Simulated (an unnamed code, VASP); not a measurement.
# NaCu3H4 in VASP and in the unnamed code

INCAR

```
SYSTEM = NaCu3H4
  ALGO = Normal
  EDIFF = 1E-6
  EDIFFG = -0.04
  ENCUT = 600
  GGA = PE
  IBRION = 2
  ISIF = 3
  ISMEAR = 0
  LASPH = .True.
  LCHARG = .False.
  LREAL = .False.
  LWAVE = .False.
  NELM = 80
  NSW = 90
  PREC = Accurate
  SIGMA = 0.1
```

KPOINTS

```
k-points
0
Gamma
  4 4 4
  0 0 0
```

POSCAR

```
NaCu3H4
1.0
    4.5767933600      0.0000000000      0.0000000000
    0.0000000000      4.5767933600      0.0000000000
    0.0000000000      0.0000000000      4.5767933600
Na Cu H
1 3 4
Direct
    0.0000000000      0.0000000000      0.0000000000
    0.0000000000      0.5000000000      0.5000000000
    0.5000000000      0.5000000000      0.0000000000
    0.5000000000      0.0000000000      0.5000000000
    0.7384977300      0.7384977300      0.2615022700
    0.7384977300      0.2615022700      0.7384977300
    0.2615022700      0.7384977300      0.7384977300
    0.2615022700      0.2615022700      0.2615022700
```

Input for the unnamed code:

```yaml
crystal:
  lattice:
    - [4.57679336, 0.0, 0.0]
    - [0.0, 4.57679336, 0.0]
    - [0.0, 0.0, 4.57679336]
  atoms:
    - { symbol: Na, position: [0.0, 0.0, 0.0] }
    - { symbol: Cu, position: [0.0, 0.5, 0.5] }
    - { symbol: Cu, position: [0.5, 0.5, 0.0] }
    - { symbol: Cu, position: [0.5, 0.0, 0.5] }
    - { symbol: H, position: [0.73849773, 0.73849773, 0.26150227] }
    - { symbol: H, position: [0.73849773, 0.26150227, 0.73849773] }
    - { symbol: H, position: [0.26150227, 0.73849773, 0.73849773] }
    - { symbol: H, position: [0.26150227, 0.26150227, 0.26150227] }
basis:
  ecutwfc: 420
kpoints:
  mp_grid: { grid: [4, 4, 4] }
hamiltonian:
  xc: pbe
scf:
  occupations: { method: gaussian, width: 0.1 }
  lower_state_search: "off"
output:
  forces: true
  stress: true
  eigenvalues: true
relax:
  adjacent_minimum: "off"
  f_tol: 0.04
  max_steps: 70
  cell: { stress_tol: 0.4 }
```

Change from the starting cell: species swapped into the Zn3CdSe4 type (P-43m, No. 215).

Alike in both runs: task relaxation of cell and atoms; functional PBE; k mesh 4 × 4 × 4; occupations gaussian, width 0.1 eV; no spin polarisation.

```csv
,VASP,unnamed code
version,VASP 6.6.1,unnamed code
potentials or method,"VASP PAW PBE potentials, release 64 (Na_pv, Cu, H)","scalar-relativistic, plane waves, PAW"
plane-wave cutoff (eV),600,420
valence electrons in the cell,44,70
```

The unnamed code gave:

- gap on the k mesh at the Fermi level, each at its own relaxed structure (eV): 0.28
- relaxed volume (Å³/atom): 9.43
- relaxed cell length with the largest relative difference (Å): 4.225
- energy change over the relaxation (meV/atom): -157

Problem. What did VASP give for the same quantities?

Solution. gap on the k mesh at the Fermi level, each at its own relaxed structure (eV): 0.30; relaxed volume (Å³/atom): 9.44; relaxed cell length with the largest relative difference (Å): 4.227; energy change over the relaxation (meV/atom): -153.

The two sets of potentials don't hold the same shells in valence.

Caveats: the volume moved by over 15 %. A k mesh can miss the band edges.

How long it took:

- unnamed code: 20 s of wall time on 1 thread of an Arm Neoverse V2, started by `dft run input.yaml --threads 1 --pin off --max-ram 2048MiB --backend cpu --events-out ev --progress --plain --runs-dir out`.

Each time is that of a single run on a host shared with other jobs, which can slow it. The unnamed code's time covers its whole relaxation, of 6 steps. The unnamed code was a development build. These times show the scale of the cost.
